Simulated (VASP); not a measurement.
Method: PBEsol GGA, VASP's PBE PAW potentials (set 64) (plane waves; VASP 6.6.1).

The input files of a VASP run:

File POSCAR:
```
Sn
1
    0.0000000000     3.2689568387     3.2689568387
    3.2689568387     0.0000000000     3.2689568387
    3.2689568387     3.2689568387     0.0000000000
Sn
2
Direct
  0.0114715494   0.0114715494  -0.0114715494
  0.2500000000   0.2500000000   0.2500000000
```

INCAR:
```
SYSTEM  =  Sn
PREC  =  Accurate; ENCUT  =  480; LREAL  =  .FALSE.
LASPH  =  .TRUE.
EDIFF  =  1E-7; NELM  =  100; ALGO  =  Normal
LMAXMIX  =  4
ISMEAR  =  1; SIGMA  =  0.1
GGA  =  PS
ISIF  =  2
LWAVE  =  .FALSE.; LCHARG  =  .FALSE.
```

KPOINTS:
```
Automatic mesh
0
Gamma
10 10 10
0 0 0
```

POTCAR, in this order: Sn_d (PBE.64 set). Program: vasp_std.

Unless said otherwise, spin-orbit coupling is left out, though it shifts the bands of the heavy elements here.

Estimate the energy per atom (σ→0), largest force, band gap (on the k-mesh).

| Property | Result |
|---|---|
| energy per atom (σ→0) | -4222 meV/atom |
| band gap (on the k-mesh) | none (metal, semimetal or under 0.01 eV) |
| largest force | 0.527 eV/Å |

### OSZICAR
```
...
DAV:   6    -0.847546157620E+01    0.67320E-01   -0.44827E-02  7760   0.314E+00    0.181E+00
DAV:   7    -0.844231212588E+01    0.33149E-01   -0.60248E-02  6656   0.293E+00    0.171E-01
DAV:   8    -0.844322405015E+01   -0.91192E-03   -0.69198E-03  6512   0.113E+00    0.643E-02
DAV:   9    -0.844349999928E+01   -0.27595E-03   -0.38658E-04  7714   0.146E-01    0.154E-02
DAV:  10    -0.844350480375E+01   -0.48045E-05   -0.21827E-05  7830   0.538E-02    0.581E-03
DAV:  11    -0.844350660143E+01   -0.17977E-05   -0.31607E-06  6332   0.131E-02    0.139E-03
DAV:  12    -0.844350668332E+01   -0.81897E-07   -0.11060E-07  5604   0.366E-03
   1 F= -.84435067E+01 E0= -.84435041E+01  d E =-.772698E-05
```

The compound is Sn in the diamond structure, grey tin, stable below 13 °C. This cell was strained or had an atom moved on purpose.
